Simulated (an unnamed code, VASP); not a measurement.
# Cross-check of Te2Mo between VASP and the unnamed code, part 2 of 2

Wanted: the spread between two codes on one cell, functional and k mesh. Of the first pair: The cell is taken from a series of runs on this material, whose earlier steps may have relaxed, scaled, displaced or heated it; both programs get it as it stands.

VASP 6.6.1 and the unnamed code.

So far: The starting structure; the unnamed code: single point, PBEsol, pair 1; VASP: single point, PBEsol, pair 1; Side by side; What the set-up changes; the unnamed code: relaxation, PBEsol.

## 7. VASP: single point, PBEsol, start cell, pair 2

Level of this step: PBEsol, no spin polarisation; plane waves and PAW (Mo_sv, Te) (VASP).

The same cell, functional, mesh and smearing now go to VASP, with its own data sets.

The input, INCAR:

```
SYSTEM = Te2Mo
PREC = Accurate
ENCUT = 400
EDIFF = 1E-06
NELM = 120
ISMEAR = 0
SIGMA = 0.02
LREAL = .FALSE.
ALGO = Normal
GGA = PS
NBANDS = 19
LASPH = .TRUE.
LORBIT = 11
LWAVE = .FALSE.
LCHARG = .FALSE.
ISIF = 2
LDIPOL = .TRUE.
IDIPOL = 3
DIPOL = 0.5 0.5 0.323
LVHAR = .TRUE.
GGA_COMPAT = .FALSE.
EFERMI = MIDGAP
NELMDL = -8
KPAR = 2
```

The input, POSCAR:

```
Te2Mo
1.0
    3.3862468047      0.0000000000      0.0000000000
   -1.6931234024      2.9325757564      0.0000000000
    0.0000000000      0.0000000000     31.0000000000
Mo Te
1 2
Direct
    0.3333334179      0.6666668357      0.3225806452
    0.6666667512      0.3333335024      0.3816505162
    0.6666667512      0.3333335024      0.2635107743
```

The input, KPOINTS:

```
Automatic mesh
0
Gamma
9 9 1
0 0 0
```

PAW data sets: Mo_sv and Te (PBE family, release 64).

Command:

```console
> mpirun -np 2 vasp_std
```

Numbers of over 12 decimals in the logs are rounded to 6 here.

The program printed:

```text
[banner, memory and clock lines left out]
running    2 mpi-ranks, on    1 nodes
[...]
[... a notice as in an earlier step ...]

 LDA part: xc-table for (Slater+PW92), standard interpolation
 POSCAR, INCAR and KPOINTS ok, starting setup
[...]
entering main loop
       N       E                     dE             d eps       ncg     rms          rms(c)
DAV:   1     0.124640560788E+03    0.12464E+03   -0.11125E+04   648   0.812E+02
DAV:   2    -0.104979130969E+02   -0.13514E+03   -0.13263E+03   651   0.184E+02
DAV:   3    -0.201181597234E+02   -0.96202E+01   -0.95479E+01   661   0.449E+01
DAV:   4    -0.202917978482E+02   -0.17364E+00   -0.17337E+00   678   0.611E+00
[...]
DAV:  25    -0.195381242805E+02   -0.17884E-05   -0.24333E-08   351   0.703E-04    0.862E-04
DAV:  26    -0.195381256840E+02   -0.14034E-05   -0.19506E-08   340   0.574E-04    0.463E-04
DAV:  27    -0.195381263808E+02   -0.69686E-06   -0.77275E-09   315   0.417E-04
   1 F= -.19538126E+02 E0= -.19538126E+02  d E =0.000000E+00
```

OUTCAR, selected parts (step 7):

```text
  Total        2.6166361      2.6166361      0.7814403     -0.0000000      0.0000000      0.0000000
  in kB       13.6183462     13.6183462      4.0670249     -0.0000000      0.0000000      0.0000000
  external PRESSURE =      10.4345724 kB  Pullay stress =       0.0000000 kB

 POSITION                                       TOTAL-FORCE (eV/Angst)
 -----------------------------------------------------------------------------------
      0.00000      1.95505     10.00000         0.000000     -0.000000     -0.000000
      1.69312      0.97753     11.83117         0.000000      0.000000      0.241976
      1.69312      0.97753      8.16883        -0.000000      0.000000     -0.241976
 -----------------------------------------------------------------------------------
    total drift:                               -0.000000     -0.001174      0.000068

  FREE ENERGIE OF THE ION-ELECTRON SYSTEM (eV)
  ---------------------------------------------------
  free  energy   TOTEN  =       -19.5381263808 eV

  energy  without entropy=      -19.5381263808  energy(sigma->0) =      -19.53812638

[... 3 further parts left out ...]
[key lines of the parts left out:]
E-fermi :  -1.1027
```

The run ends at a pressure of 1.04 GPa, with forces up to 0.24 eV/Å.

## 8. Comparison

What differs besides the data sets and the points named for the pairs above, as far as they apply: the data sets hold 46 valence electrons in the unnamed code (on its PAW soft_1 files) and 26 in VASP. Total energies have different zeros and are not compared.

Forces (eV/Å; atoms numbered as in POSCAR):

| atom | unnamed code x, y, z | VASP x, y, z |
| --- | --- | --- |
| Mo1 | 0.000, 0.000, 0.000 | 0.000, 0.000, 0.000 |
| Te2 | 0.000, 0.000, 0.209 | 0.000, 0.000, 0.242 |
| Te3 | 0.000, 0.000, -0.209 | 0.000, 0.000, -0.242 |

The forces differ by 16 meV/Å r.m.s., which is 13.8 % of the r.m.s. force of 0.114 eV/Å (both taken over all components). Where the cell holds vacuum, a pressure given here is an average over it and none of the material.

## 9. The unnamed code: relaxation, PBEsol

The two programs are compared at the cell with which this relaxation starts, whose forces are those of its first step.

The structure compared here is the start of the unnamed-code relaxation; VASP solves that cell, so the two are compared at the walk's first step.

The input, input.yaml:

```yaml
crystal:
  lattice:
    - [3.4211565656, 0.0, 0.0]
    - [-1.7105782828, 2.9628084961, 0.0]
    - [0.0, 0.0, 31.0]
  atoms:
    - { symbol: Mo, position: [0.3333333333, 0.6666666667, 0.3225806452] }
    - { symbol: Te, position: [0.6666666667, 0.3333333333, 0.3811968193] }
    - { symbol: Te, position: [0.6666666667, 0.3333333333, 0.2639644711] }
  periodic: [true, true, false]
kpoints:
  mp_grid: { grid: [9, 9, 1] }
hamiltonian:
  xc: pbesol
  pseudopotentials: { kind: paw, paw: { folder: soft_1 }, xc_functional: pbe }
scf:
  occupations: { method: gaussian, width: 0.02 }
output:
  forces: true
  stress: true
  eigenvalues: true
relax:
  adjacent_minimum: "off"
  f_tol: 0.001
  max_steps: 60
```

Command:

```console
> dft run input.yaml --threads 4 --pin off --max-ram 16384MiB --backend cpu --events-out ev --progress --plain --runs-dir out
```

The program printed:

```text
[...]
Crystal: 3 atoms, lattice volume = 314.223 Å³
Basis set: ecut = 420 eV, 6127 PW (Γ), exchange–correlation on 48×48×432 points (8 copies of the dense FFT grid, shifted against one another)
Bands: 28, of which v1, the nominal top of the filled ones, is band 23 counted from 1 (22 counted from 0)
Symmetry: 12 space group operations
[...]
--- Relaxed structure (5 steps of the walk, 4 accepted, 0 SCFs on fresh bases) ---
  F+E_penalty+E_count = -18701.45485154 eV   max|allowed force component| = 3.885e-4 eV/Å
  cell:  # Å, volume = 314.2232 Å³
    - [3.421157, 0.0, 0.0]
    - [-1.710578, 2.962808, 0.0]
    - [0.0, 0.0, 31.0]
  atoms:
    - { symbol: Mo, position: [0.333333, 0.666667, 0.3225806452] }
    - { symbol: Te, position: [0.666667, 0.333333, 0.381651] }
    - { symbol: Te, position: [0.666667, 0.333333, 0.263511] }
[key lines of the parts left out:]
SCF converged after 4 iterations
Free energy (F): -18701.454852 eV
Fermi energy:    -4.216295 eV
P = ½ c Tr σ = 2.4207 N/m
```

The job ended after 16 s (4 threads of Arm Neoverse V1, shared host; peak memory 0.6 GiB).

## 10. VASP: single point, PBEsol, start cell, pair 3

The same cell, functional, mesh and smearing now go to VASP, with its own data sets.

INCAR is that of step 7.

The input, POSCAR:

```
Te2Mo
1.0
    3.4211565656      0.0000000000      0.0000000000
   -1.7105782828      2.9628084961      0.0000000000
    0.0000000000      0.0000000000     31.0000000000
Mo Te
1 2
Direct
    0.3333333900      0.6666667800      0.3225806452
    0.6666667233      0.3333334467      0.3811968065
    0.6666667233      0.3333334467      0.2639644839
```

KPOINTS is that of step 7.

Command:

```console
> mpirun -np 2 vasp_std
```

The program printed:

```text
[... set-up lines as in an earlier step ...]
 entering main loop
       N       E                     dE             d eps       ncg     rms          rms(c)
DAV:   1     0.116305324782E+03    0.11631E+03   -0.11080E+04   648   0.811E+02
DAV:   2    -0.108059217125E+02   -0.12711E+03   -0.12473E+03   648   0.179E+02
DAV:   3    -0.201462218846E+02   -0.93403E+01   -0.92590E+01   653   0.434E+01
DAV:   4    -0.203296873524E+02   -0.18347E+00   -0.18315E+00   673   0.613E+00
[...]
DAV:  24    -0.195784410266E+02   -0.46424E-05   -0.12605E-07   395   0.110E-03    0.101E-03
DAV:  25    -0.195784427532E+02   -0.17266E-05   -0.27751E-08   343   0.709E-04    0.290E-04
DAV:  26    -0.195784435894E+02   -0.83611E-06   -0.66356E-09   313   0.304E-04
   1 F= -.19578444E+02 E0= -.19578444E+02  d E =0.000000E+00
```

Parts of OUTCAR (step 10):

```text
  Total        1.7804923      1.7804923      0.7561628      0.0000000      0.0000000      0.0000000
  in kB        9.0784655      9.0784655      3.8555617      0.0000000      0.0000000      0.0000000
  external PRESSURE =       7.3374976 kB  Pullay stress =       0.0000000 kB

 POSITION                                       TOTAL-FORCE (eV/Angst)
 -----------------------------------------------------------------------------------
      0.00000      1.97521     10.00000        -0.000000     -0.000000     -0.000000
      1.71058      0.98760     11.81710         0.000000      0.000000      0.236950
      1.71058      0.98760      8.18290         0.000000      0.000000     -0.236950
 -----------------------------------------------------------------------------------
    total drift:                                0.000000     -0.000798      0.000091

  FREE ENERGIE OF THE ION-ELECTRON SYSTEM (eV)
  ---------------------------------------------------
  free  energy   TOTEN  =       -19.5784435894 eV

  energy  without entropy=      -19.5784435894  energy(sigma->0) =      -19.57844359

[... 1 part as in an earlier step ...]

[... 2 further parts left out ...]
[key lines of the parts left out:]
E-fermi :  -1.1918
```

The run ends at a pressure of 0.73 GPa, with forces up to 0.24 eV/Å.

## 11. Comparison

What differs besides the data sets and the points named for the pairs above, as far as they apply: the data sets hold 46 valence electrons in the unnamed code (on its PAW soft_1 files) and 26 in VASP. Total energies have different zeros and are not compared.

Forces (eV/Å; atoms numbered as in POSCAR):

| atom | unnamed code x, y, z | VASP x, y, z |
| --- | --- | --- |
| Mo1 | 0.000, 0.000, 0.000 | 0.000, 0.000, 0.000 |
| Te2 | 0.000, 0.000, 0.203 | 0.000, 0.000, 0.237 |
| Te3 | 0.000, 0.000, -0.203 | 0.000, 0.000, -0.237 |

The forces differ by 16 meV/Å r.m.s., which is 14.1 % of the r.m.s. force of 0.112 eV/Å (both taken over all components). Where the cell holds vacuum, a pressure given here is an average over it and none of the material.

## 12. What came out

```yaml
r_m_s_force_difference_single_point_pbesol_pair_1: 15 meV/Å
r_m_s_force_difference_single_point_pbesol_start_cell_pair_2: 16 meV/Å
r_m_s_force_difference_single_point_pbesol_start_cell_pair_3: 16 meV/Å
```

The r.m.s. force difference is 16 meV/Å (single point, PBEsol, start cell, pair 3), beyond the 12 meV/Å picked in this series as the mark of a large difference. The data sets hold unlike numbers of valence electrons (46 in the unnamed code and 26 in VASP), so part of the differences may come from the potentials. Single point, PBEsol, pair 1, VASP with the data sets Mo and Te_sv_GW and a cutoff of 520 eV: r.m.s. force difference goes from 15 to 20 meV/Å; the difference in gap on the k mesh goes from 0.0013 to 0.0053 eV. What causes the difference of the single point, PBEsol, start cell, pair 2 pair stays open here. What causes the difference of the single point, PBEsol, start cell, pair 3 pair stays open here. 12 further pairs of this series are not shown here. How closely two codes agree says nothing of how well the functional describes the real material.

[Lines on the potential files, build, host, timing and source positions are cut from VASP's logs without a mark.]

[Logs are printed without paths, hosts, clocks, repeated set-up lines and the standing remarks that a program may print on its own settings, such as how far it seeks lower states.]

[Hosts, paths, dates, database ids (printed as entryN), source tags and the programs' standing remarks are cut or masked in the printed files.]

[VASP runs that did not converge can be left out without a line of their own.]
